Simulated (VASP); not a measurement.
Data:

```xyz
5
Lattice="3.9494 -0.0018 0.0028 1.9715 3.4244 0.0028 0.0218 0.0307 9.4276" Properties=species:S:1:pos:R:3 pbc="T T T"
In     1.9884     1.1637     7.5851
In     3.9544     2.2896     1.8481
Se     0.0218     0.0307     9.4276
Se     1.9783     1.1464     3.1867
Se     3.9644     2.3070     6.2465
```

These are PBEsol GGA, VASP's PBE PAW potentials (set 64) (plane waves; VASP 6.6.1) values and carry that method's errors. Run with 400 eV cut-off, 10×10×4 Γ-centred mesh, tetrahedra with Blöchl corrections, potentials In_d Se.

The cores are frozen, which limits the accuracy of field gradients. Without a dispersion term in the relaxation, distances and binding between the weakly bound layers, chains or molecules are unreliable, and so is what depends on them.

Problem. Give the principal components of the electric field gradient (V/Å²) and the asymmetry η at each nucleus.

Solution. 
```
atom    Vxx    Vyy    Vzz     η
----  -----  -----  -----  ----
In1   -34.8  -33.9   68.7  0.01
In2   -34.8  -33.9   68.7  0.01
Se3    26.0   20.0  -46.0  0.13
Se4    25.4   24.9  -50.3  0.01
Se5    25.4   24.9  -50.3  0.01
```

The structure comes from a computed database's In2Se3 entry; how it stands against other phases isn't given here. It was relaxed first, which changed the volume by -6 %.
